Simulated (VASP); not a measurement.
Computed with PBE GGA, VASP's PBE PAW potentials (set 64) (plane waves; VASP 6.6.1).

VASP input:

### POSCAR
```
Sr
1.0
  0.0000000000   2.1792300955   2.1792300955
  2.1792300955   0.0000000000   2.1792300955
  2.1792300955   2.1792300955   0.0000000000
Sr
1
Direct
  1.0000000000   0.0000000000   0.0000000000
```

INCAR:
```
SYSTEM  =  Sr
PREC  =  Accurate; ENCUT  =  500; LREAL  =  .FALSE.
LASPH  =  .TRUE.
EDIFF  =  1E-6; NELM  =  100; ALGO  =  Normal
LMAXMIX  =  4
ISMEAR  =  1; SIGMA  =  0.1
GGA  =  PE
IBRION  =  2; NSW  =  40; ISIF  =  3
EDIFFG  =  -0.02; PSTRESS  =  450
LWAVE  =  .FALSE.; LCHARG  =  .FALSE.
```

File KPOINTS:
```
Automatic mesh
0
Gamma
14 14 14
0 0 0
```

POTCAR, in this order: Sr_sv (PBE.64 set). Program: vasp_std.

Output

OSZICAR:
```
       N       E                     dE             d eps       ncg     rms          rms(c)
DAV:   1     0.342910066329E+02    0.34291E+02   -0.58598E+03  1888   0.107E+03
DAV:   2     0.155232050678E+01   -0.32739E+02   -0.31956E+02  2395   0.176E+02
DAV:   3     0.843552837410E+00   -0.70877E+00   -0.69335E+00  2354   0.219E+01
DAV:   4     0.830493390114E+00   -0.13059E-01   -0.13078E-01  2440   0.240E+00
DAV:   5     0.829919503029E+00   -0.57389E-03   -0.57393E-03  2369   0.305E-01    0.216E+01
DAV:   6     0.926539445223E+00    0.96620E-01   -0.11119E-01  2516   0.235E+00    0.122E+01
DAV:   7     0.951274128450E+00    0.24735E-01   -0.13195E-01  2524   0.229E+00    0.131E+00
DAV:   8     0.950151552779E+00   -0.11226E-02   -0.85254E-03  2451   0.795E-01    0.617E-01
DAV:   9     0.950252398357E+00    0.10085E-03   -0.32691E-04  2493   0.111E-01    0.875E-02
DAV:  10     0.950274284072E+00    0.21886E-04   -0.49359E-05  2837   0.766E-02    0.302E-02
DAV:  11     0.950274632281E+00    0.34821E-06   -0.69882E-07  1154   0.821E-03
   1 F= 0.67638217E+01 E0= 0.67637852E+01  d E =0.676382E+01
```

File OUTCAR:
```
------------------------ aborting loop because EDIFF is reached ----------------------------------------
  FORCE on cell =-STRESS in cart. coord.  units (eV):
  Direction    XX          YY          ZZ          XY          YZ          ZX
  --------------------------------------------------------------------------------------
  Total        5.8082285      5.8082285      5.8082285     -0.0000000     -0.0000000      0.0000000
  in kB      449.5883144    449.5883144    449.5883144     -0.0000000     -0.0000000      0.0000000
  external PRESSURE =      -0.4116856 kB  Pullay stress =     450.0000000 kB
  volume of cell :       20.70
      direct lattice vectors                 reciprocal lattice vectors
     0.000000000  2.179230095  2.179230095    -0.229438828  0.229438828  0.229438828
     2.179230095  0.000000000  2.179230095     0.229438828 -0.229438828  0.229438828
     2.179230095  2.179230095  0.000000000     0.229438828  0.229438828 -0.229438828
 POSITION                                       TOTAL-FORCE (eV/Angst)
 -----------------------------------------------------------------------------------
      0.00000      0.00000      0.00000         0.000000      0.000000      0.000000
 -----------------------------------------------------------------------------------
    total drift:                                0.000000      0.000000     -0.000000
  FREE ENERGIE OF THE ION-ELECTRON SYSTEM (eV)
  ---------------------------------------------------
  free  energy   TOTEN  =         0.9502746323 eV

  energy  without entropy=        0.9501651142  energy(sigma->0) =        0.95023813
  enthalpy is  TOTEN    =         6.7638216723 eV   P V=        5.8135470400

 reached required accuracy - stopping structural energy minimisation
```
(Selected blocks of OUTCAR.)

The crystal is Sr held in the fcc structure by symmetry; fcc is the stable phase of Sr at ambient pressure, not at the pressure applied here. It was relaxed first under an external pressure of 45 GPa.
